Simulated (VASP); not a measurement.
# TePb: what each functional gives for the gap, part 2 of 3

Aim: the gap of TePb on one structure at many levels of theory. The starting structure is a measured crystal structure from the Crystallography Open Database. Cell and atoms stay as given. Meshes and data sets differ where the inputs say so.

VASP 6.6.1.

Results so far: LDA 0.636 eV; PBE 0.735 eV; r2SCAN 1.020 eV.

## (5) Bands with TB-mBJ

Level of this step: TB-mBJ; plane waves and PAW (Pb_d, Te) (VASP).

TB-mBJ is a local potential fitted to gaps: it costs far less than a hybrid but gives no energy. Its energies, forces and stress mean nothing.

Input file INCAR:

```
SYSTEM = TePb
PREC = Accurate
ENCUT = 350
EDIFF = 1E-06
NELM = 150
ISMEAR = 0
SIGMA = 0.03
LREAL = .FALSE.
ALGO = Normal
METAGGA = MBJ
LASPH = .TRUE.
NBANDS = 22
LORBIT = 11
LWAVE = .FALSE.
LCHARG = .FALSE.
KPAR = 4
```

Input file POSCAR:

```
TePb
1.0
    0.0000000000      3.2310000000      3.2310000000
    3.2310000000      0.0000000000      3.2310000000
    3.2310000000      3.2310000000      0.0000000000
Pb Te
1 1
Direct
    0.0000000000      0.0000000000      0.0000000000
    0.5000000000      0.5000000000      0.5000000000
```

Input file KPOINTS:

```
Automatic mesh
0
Gamma
6 6 6
0 0 0
```

Input file KPOINTS_OPT:

```
Line mode
10
Line-mode
Reciprocal
  0.00000000   0.00000000   0.00000000 GAMMA
  0.50000000   0.00000000   0.50000000 X

  0.50000000   0.00000000   0.50000000 X
  0.50000000   0.25000000   0.75000000 W

  0.50000000   0.25000000   0.75000000 W
  0.37500000   0.37500000   0.75000000 K

  0.37500000   0.37500000   0.75000000 K
  0.00000000   0.00000000   0.00000000 GAMMA

  0.00000000   0.00000000   0.00000000 GAMMA
  0.50000000   0.50000000   0.50000000 L

  0.50000000   0.50000000   0.50000000 L
  0.62500000   0.25000000   0.62500000 U

  0.62500000   0.25000000   0.62500000 U
  0.50000000   0.25000000   0.75000000 W

  0.50000000   0.25000000   0.75000000 W
  0.50000000   0.50000000   0.50000000 L

  0.50000000   0.50000000   0.50000000 L
  0.37500000   0.37500000   0.75000000 K

  0.62500000   0.25000000   0.62500000 U
  0.50000000   0.00000000   0.50000000 X
```

PAW data sets: Pb_d and Te (PBE family, release 64).

Launch:

```sh
> mpirun -np 4 vasp_std
```

Log:

```text
[banner, memory and clock lines left out]
running    4 mpi-ranks, on    1 nodes
[...]
[... a notice as in an earlier step ...]

 LDA part: xc-table for (None), standard interpolation
 POSCAR, INCAR and KPOINTS ok, starting setup
[...]
entering main loop
       N       E                     dE             d eps       ncg     rms          rms(c)
DAV:   1     0.161859847727E+04    0.16186E+04   -0.70158E+03   720   0.645E+02
DAV:   2     0.148008378459E+04   -0.13851E+03   -0.13164E+03   764   0.213E+02
DAV:   3     0.147092076374E+04   -0.91630E+01   -0.91176E+01   882   0.622E+01
DAV:   4     0.147069423649E+04   -0.22653E+00   -0.22643E+00   868   0.107E+01
[...]
DAV:  50     0.147158212420E+04    0.30148E-05   -0.18060E-11   382   0.243E-05    0.219E-05
DAV:  51     0.147158212735E+04    0.31590E-05   -0.20418E-11   370   0.193E-05    0.650E-06
DAV:  52     0.147158212773E+04    0.37792E-06   -0.59516E-12   370   0.143E-05
   1 F= 0.14715821E+04 E0= 0.14715821E+04  d E =-.402574E-24
 Start KPOINTS_OPT (optional k-point list driver)
k-point batch [1-16\100]
       N       E                     dE             ncg
DAV:   1     0.688076265821E+03   -0.50851E+04      712
DAV:   2    -0.160113075810E+04   -0.22892E+04      778
DAV:   3    -0.175583043358E+04   -0.15470E+03      920
DAV:   4    -0.175980548197E+04   -0.39750E+01      854
DAV:   5    -0.176004239347E+04   -0.23691E+00     1102
DAV:   6    -0.176004748720E+04   -0.50937E-02      904
DAV:   7    -0.176004758540E+04   -0.98198E-04     1074
DAV:   8    -0.176004758668E+04   -0.12854E-05      742
DAV:   9    -0.176004758676E+04   -0.82025E-07      622
[...]
k-point batch [97-100\100]
       N       E                     dE             ncg
DAV:   1     0.637989351883E+04   -0.17933E+04      176
DAV:   2     0.580674236771E+04   -0.57315E+03      188
DAV:   3     0.576683860742E+04   -0.39904E+02      240
DAV:   4     0.576583113663E+04   -0.10075E+01      220
DAV:   5     0.576578635330E+04   -0.44783E-01      268
DAV:   6     0.576578571939E+04   -0.63391E-03      242
DAV:   7     0.576578570493E+04   -0.14458E-04      270
DAV:   8     0.576578570476E+04   -0.16599E-06      212
```

Run time: 34 s. Hardware: 4 MPI ranks of AMD EPYC 9R14 (Zen 4), shared host; peak memory 0.57 GiB; 2.2 min of CPU time.

Parts of OUTCAR (step 5):

```text
  Total      -24.8521884    -24.8521884    -24.8521884      0.0000000      0.0000000     -0.0000000
  in kB     -590.2477621   -590.2477621   -590.2477621      0.0000000      0.0000000     -0.0000000
  external PRESSURE =    -590.2477621 kB  Pullay stress =       0.0000000 kB

 POSITION                                       TOTAL-FORCE (eV/Angst)
 -----------------------------------------------------------------------------------
      0.00000      0.00000      0.00000        -0.000000     -0.000000      0.000000
      3.23100      3.23100      3.23100         0.000000      0.000000     -0.000000
 -----------------------------------------------------------------------------------
    total drift:                                0.000000      0.000000      0.000000

  FREE ENERGIE OF THE ION-ELECTRON SYSTEM (eV)
  ---------------------------------------------------
  free  energy   TOTEN  =      1471.5821277325 eV

  energy  without entropy=     1471.5821277325  energy(sigma->0) =     1471.58212773

[... 2 parts as in an earlier step ...]

[... 1 further part left out ...]
[key lines of the parts left out:]
E-fermi :   5.8573
```

TB-mBJ gives a direct gap of 1.120 eV. The least gap is +0.484 eV from that of LDA.

## (6) Bands with LDA + spin-orbit coupling

Spin-orbit coupling is switched on in this step.

Input file INCAR:

```
SYSTEM = TePb
PREC = Accurate
ENCUT = 350
EDIFF = 1E-06
NELM = 100
ISMEAR = 0
SIGMA = 0.03
LREAL = .FALSE.
ALGO = Normal
GGA = CA
LNONCOLLINEAR = .TRUE.
MAGMOM = 0 0 0 0 0 0
NBANDS = 32
GGA_COMPAT = .FALSE.
LASPH = .TRUE.
LSORBIT = .TRUE.
LORBIT = 11
LWAVE = .FALSE.
LCHARG = .FALSE.
KPAR = 4
```

POSCAR is that of step 5.

KPOINTS is that of step 5.

KPOINTS_OPT is that of step 5.

PAW data sets: Pb_d and Te (LDA family, release 64).

Launch:

```sh
> mpirun -np 4 vasp_ncl
```

Log:

```text
[... set-up lines as in an earlier step ...]
 entering main loop
       N       E                     dE             d eps       ncg     rms          rms(c)
DAV:   1     0.171772774811E+03    0.17177E+03   -0.69689E+03  1024   0.914E+02
DAV:   2     0.592476108523E+01   -0.16585E+03   -0.15988E+03  1112   0.300E+02
DAV:   3    -0.880773313029E+01   -0.14732E+02   -0.14535E+02  1352   0.109E+02
DAV:   4    -0.938332892734E+01   -0.57560E+00   -0.57527E+00  1256   0.246E+01
[...]
DAV:  10    -0.930845568806E+01   -0.47912E-05   -0.10265E-04  1240   0.947E-02    0.240E-02
DAV:  11    -0.930845911303E+01   -0.34250E-05   -0.11498E-05  1272   0.345E-02    0.535E-03
DAV:  12    -0.930845918055E+01   -0.67524E-07   -0.10744E-06   912   0.149E-02
   1 F= -.93084592E+01 E0= -.93083446E+01  d E =-.229231E-03  mag=    -0.0000    -0.0000     0.0000
 Start KPOINTS_OPT (optional k-point list driver)
k-point batch [1-16\100]
       N       E                     dE             ncg
DAV:   1     0.116290193428E+04   -0.41107E+04     1040
DAV:   2    -0.149991338425E+04   -0.26628E+04     1080
DAV:   3    -0.173258240197E+04   -0.23267E+03     1392
DAV:   4    -0.174037841670E+04   -0.77960E+01     1320
DAV:   5    -0.174068243611E+04   -0.30402E+00     1528
DAV:   6    -0.174068813372E+04   -0.56976E-02     1384
DAV:   7    -0.174068824865E+04   -0.11493E-03     1544
DAV:   8    -0.174068825039E+04   -0.17381E-05     1168
DAV:   9    -0.174068825049E+04   -0.98254E-07      864
[...]
k-point batch [97-100\100]
       N       E                     dE             ncg
DAV:   1     0.615460341448E+04   -0.17774E+04      256
DAV:   2     0.549084943489E+04   -0.66375E+03      264
DAV:   3     0.543487448662E+04   -0.55975E+02      352
DAV:   4     0.543298667602E+04   -0.18878E+01      312
DAV:   5     0.543293359870E+04   -0.53077E-01      384
DAV:   6     0.543293267180E+04   -0.92690E-03      336
DAV:   7     0.543293264953E+04   -0.22262E-04      384
DAV:   8     0.543293264918E+04   -0.35105E-06      288
```

Elapsed: 35 s, on 4 MPI ranks; peak memory 0.84 GiB; 2.3 min of CPU time.

Parts of OUTCAR (step 6):

```text
  Total       -0.8781209     -0.8781209     -0.8781209      0.0000000      0.0000000      0.0000000
  in kB      -20.8556636    -20.8556636    -20.8556636      0.0000000      0.0000000      0.0000000
  external PRESSURE =     -20.8556636 kB  Pullay stress =       0.0000000 kB

  FREE ENERGIE OF THE ION-ELECTRON SYSTEM (eV)
  ---------------------------------------------------
  free  energy   TOTEN  =        -9.3084591805 eV

  energy  without entropy=       -9.3082299498  energy(sigma->0) =       -9.30834457

 magnetization (x)
# of ion       s       p       d       tot
------------------------------------------
    1        0.000   0.000   0.000   0.000
    2       -0.000   0.000   0.000  -0.000
--------------------------------------------------
tot          0.000   0.000   0.000   0.000

 magnetization (y)
# of ion       s       p       d       tot
------------------------------------------
    1        0.000   0.000  -0.000   0.000
    2        0.000   0.000  -0.000   0.000
--------------------------------------------------
tot          0.000   0.000  -0.000   0.000

 magnetization (z)
# of ion       s       p       d       tot
------------------------------------------
    1        0.000   0.000  -0.000  -0.000
    2        0.000   0.000  -0.000   0.000
--------------------------------------------------
tot          0.000   0.000  -0.000   0.000

[... 2 parts as in an earlier step ...]

[... 2 further parts left out ...]
[key lines of the parts left out:]
E-fermi :   5.4462
```

LDA + spin-orbit coupling gives a direct gap of 0.060 eV. Read at the sampled points alone, a gap this small can hide bands that cross between them, as inverted bands do. The least gap is -0.576 eV from that of LDA.

## (7) Bands with r2SCAN + spin-orbit coupling

INCAR, as its differences from that of step 6:

```diff
@@ -9,3 +9,4 @@
 ALGO = Normal
-GGA = CA
+METAGGA = R2SCAN
+LASPH = .TRUE.
 LNONCOLLINEAR = .TRUE.
@@ -14,3 +15,2 @@
 GGA_COMPAT = .FALSE.
-LASPH = .TRUE.
 LSORBIT = .TRUE.
```

POSCAR is that of step 6.

KPOINTS is that of step 6.

KPOINTS_OPT is that of step 6.

The projector-augmented-wave data sets are Pb_d and Te (PBE family, release 64).

Launch:

```sh
> mpirun -np 4 vasp_ncl
```

Log:

```text
[... set-up lines as in an earlier step ...]
 entering main loop
       N       E                     dE             d eps       ncg     rms          rms(c)
DAV:   1     0.986923606184E+02    0.98692E+02   -0.71395E+03  1024   0.940E+02
DAV:   2    -0.721370819570E+02   -0.17083E+03   -0.16452E+03  1112   0.308E+02
DAV:   3    -0.869684612465E+02   -0.14831E+02   -0.14633E+02  1344   0.111E+02
DAV:   4    -0.875306200899E+02   -0.56216E+00   -0.56185E+00  1240   0.248E+01
[...]
DAV:  12    -0.831859154774E+02   -0.11906E-04   -0.19706E-05  1280   0.465E-02    0.273E-02
DAV:  13    -0.831859235802E+02   -0.81028E-05   -0.23968E-05  1152   0.499E-02    0.144E-02
DAV:  14    -0.831859236241E+02   -0.43862E-07   -0.18217E-06  1080   0.175E-02
   1 F= -.83185924E+02 E0= -.83185924E+02  d E =-.145459E-08  mag=    -0.0000     0.0000     0.0000
 Start KPOINTS_OPT (optional k-point list driver)
k-point batch [1-16\100]
       N       E                     dE             ncg
DAV:   1     0.114075860583E+04   -0.41328E+04     1040
DAV:   2    -0.160734038668E+04   -0.27481E+04     1072
DAV:   3    -0.184782648320E+04   -0.24049E+03     1368
DAV:   4    -0.185575386703E+04   -0.79274E+01     1280
DAV:   5    -0.185612880666E+04   -0.37494E+00     1552
DAV:   6    -0.185613411156E+04   -0.53049E-02     1352
DAV:   7    -0.185613425351E+04   -0.14194E-03     1544
DAV:   8    -0.185613425539E+04   -0.18826E-05     1208
DAV:   9    -0.185613425547E+04   -0.84106E-07      816
[...]
k-point batch [97-100\100]
       N       E                     dE             ncg
DAV:   1     0.614754928335E+04   -0.17845E+04      256
DAV:   2     0.546334004115E+04   -0.68421E+03      264
DAV:   3     0.540549753498E+04   -0.57843E+02      352
DAV:   4     0.540362907615E+04   -0.18685E+01      312
DAV:   5     0.540357549014E+04   -0.53586E-01      384
DAV:   6     0.540357453546E+04   -0.95467E-03      344
DAV:   7     0.540357451179E+04   -0.23678E-04      384
DAV:   8     0.540357451140E+04   -0.38599E-06      296
```

Elapsed: 3.1 min, on 4 MPI ranks; peak memory 1 GiB; 13 min of CPU time.

Parts of OUTCAR (step 7):

```text
  Total        0.5132936      0.5132936      0.5132936      0.0000000      0.0000000     -0.0000000
  in kB       12.1908953     12.1908953     12.1908953      0.0000000      0.0000000     -0.0000000
  external PRESSURE =      12.1908953 kB  Pullay stress =       0.0000000 kB

 POSITION                                       TOTAL-FORCE (eV/Angst)
 -----------------------------------------------------------------------------------
      0.00000      0.00000      0.00000        -0.000000      0.000000      0.000000
      3.23100      3.23100      3.23100         0.000000     -0.000000     -0.000000
 -----------------------------------------------------------------------------------
    total drift:                               -0.000000      0.000000      0.000000

  FREE ENERGIE OF THE ION-ELECTRON SYSTEM (eV)
  ---------------------------------------------------
  free  energy   TOTEN  =       -83.1859236241 eV

  energy  without entropy=      -83.1859236226  energy(sigma->0) =      -83.18592362

 magnetization (x)
# of ion       s       p       d       tot
------------------------------------------
    1        0.000   0.000   0.000   0.000
    2        0.000   0.000  -0.000  -0.000
--------------------------------------------------
tot          0.000   0.000   0.000   0.000

 magnetization (y)
# of ion       s       p       d       tot
------------------------------------------
    1        0.000   0.000   0.000   0.000
    2        0.000   0.000   0.000   0.000
--------------------------------------------------
tot          0.000   0.000   0.000   0.000

 magnetization (z)
# of ion       s       p       d       tot
------------------------------------------
    1       -0.000   0.000   0.000  -0.000
    2        0.000   0.000   0.000   0.000
--------------------------------------------------
tot         -0.000   0.000   0.000  -0.000

[... 2 parts as in an earlier step ...]

[... 1 further part left out ...]
[key lines of the parts left out:]
E-fermi :   5.6851
```

r2SCAN + spin-orbit coupling gives a direct gap of 0.216 eV. The least gap is -0.804 eV from that of r2SCAN.

## (8) Bands with TB-mBJ + spin-orbit coupling

INCAR, as its differences from that of step 7:

```diff
@@ -4,3 +4,3 @@
 EDIFF = 1E-06
-NELM = 100
+NELM = 150
 ISMEAR = 0
@@ -9,3 +9,3 @@
 ALGO = Normal
-METAGGA = R2SCAN
+METAGGA = MBJ
 LASPH = .TRUE.
```

POSCAR is that of step 7.

KPOINTS is that of step 7.

KPOINTS_OPT is that of step 7.

Launch:

```sh
> mpirun -np 4 vasp_ncl
```

Log:

```text
[... set-up lines as in an earlier step ...]
 entering main loop
       N       E                     dE             d eps       ncg     rms          rms(c)
DAV:   1     0.164818637533E+04    0.16482E+04   -0.69544E+03  1024   0.916E+02
DAV:   2     0.148469715924E+04   -0.16349E+03   -0.15763E+03  1104   0.300E+02
DAV:   3     0.147069425414E+04   -0.14003E+02   -0.13787E+02  1360   0.106E+02
DAV:   4     0.147016991527E+04   -0.52434E+00   -0.52403E+00  1240   0.235E+01
[...]
DAV:  32     0.147103514060E+04   -0.43530E-05   -0.84980E-11   536   0.993E-05    0.258E-05
DAV:  33     0.147103513749E+04   -0.31100E-05   -0.58453E-11   536   0.787E-05    0.140E-05
DAV:  34     0.147103513793E+04    0.44136E-06   -0.20264E-11   536   0.504E-05
   1 F= 0.14710351E+04 E0= 0.14710351E+04  d E =-.511680E-12  mag=     0.0000    -0.0000     0.0000
 Start KPOINTS_OPT (optional k-point list driver)
k-point batch [1-16\100]
       N       E                     dE             ncg
DAV:   1     0.115631608669E+04   -0.41172E+04     1040
DAV:   2    -0.150204765754E+04   -0.26584E+04     1072
DAV:   3    -0.174011518411E+04   -0.23807E+03     1376
DAV:   4    -0.174867772978E+04   -0.85625E+01     1336
DAV:   5    -0.174898090340E+04   -0.30317E+00     1528
DAV:   6    -0.174898658751E+04   -0.56841E-02     1392
DAV:   7    -0.174898680546E+04   -0.21795E-03     1568
DAV:   8    -0.174898681035E+04   -0.48889E-05     1368
DAV:   9    -0.174898681047E+04   -0.12473E-06      848
[...]
k-point batch [97-100\100]
       N       E                     dE             ncg
DAV:   1     0.615250025260E+04   -0.17795E+04      256
DAV:   2     0.549105963721E+04   -0.66144E+03      264
DAV:   3     0.543370370264E+04   -0.57356E+02      352
DAV:   4     0.543167311857E+04   -0.20306E+01      312
DAV:   5     0.543161056750E+04   -0.62551E-01      384
DAV:   6     0.543160932029E+04   -0.12472E-02      336
DAV:   7     0.543160927527E+04   -0.45013E-04      416
DAV:   8     0.543160927443E+04   -0.84640E-06      352
```

It took 79 s on 4 MPI ranks; peak memory 1.1 GiB; 5.2 min of CPU time.

Parts of OUTCAR (step 8):

```text
  Total      -24.5904483    -24.5904483    -24.5904483     -0.0000000      0.0000000      0.0000000
  in kB     -584.0313489   -584.0313489   -584.0313489     -0.0000000      0.0000000      0.0000000
  external PRESSURE =    -584.0313489 kB  Pullay stress =       0.0000000 kB

 POSITION                                       TOTAL-FORCE (eV/Angst)
 -----------------------------------------------------------------------------------
      0.00000      0.00000      0.00000         0.000000      0.000000      0.000000
      3.23100      3.23100      3.23100         0.000000      0.000000      0.000000
 -----------------------------------------------------------------------------------
    total drift:                               -0.000000      0.000000      0.000000

  FREE ENERGIE OF THE ION-ELECTRON SYSTEM (eV)
  ---------------------------------------------------
  free  energy   TOTEN  =      1471.0351379350 eV

  energy  without entropy=     1471.0351379350  energy(sigma->0) =     1471.03513793

 magnetization (x)
# of ion       s       p       d       tot
------------------------------------------
    1       -0.000   0.000   0.000  -0.000
    2        0.000   0.000   0.000   0.000
--------------------------------------------------
tot         -0.000   0.000   0.000  -0.000

 magnetization (y)
# of ion       s       p       d       tot
------------------------------------------
    1        0.000   0.000   0.000   0.000
    2       -0.000   0.000   0.000  -0.000
--------------------------------------------------
tot          0.000   0.000   0.000   0.000

 magnetization (z)
# of ion       s       p       d       tot
------------------------------------------
    1        0.000   0.000  -0.000   0.000
    2        0.000   0.000   0.000   0.000
--------------------------------------------------
tot          0.000   0.000  -0.000   0.000

[... 2 parts as in an earlier step ...]

[... 1 further part left out ...]
[key lines of the parts left out:]
E-fermi :   5.8480
```

TB-mBJ + spin-orbit coupling gives a direct gap of 0.281 eV. The least gap is -0.839 eV from that of TB-mBJ.

(Continued in part 3 of 3.)

[Lines on the potential files, build, host, timing and source positions are cut from VASP's logs without a mark.]

[Logs are printed without paths, hosts, clocks, repeated set-up lines and the standing remarks that a program may print on its own settings, such as how far it seeks lower states.]

[Hosts, paths, dates, database ids (printed as entryN), source tags and the programs' standing remarks are cut or masked in the printed files.]
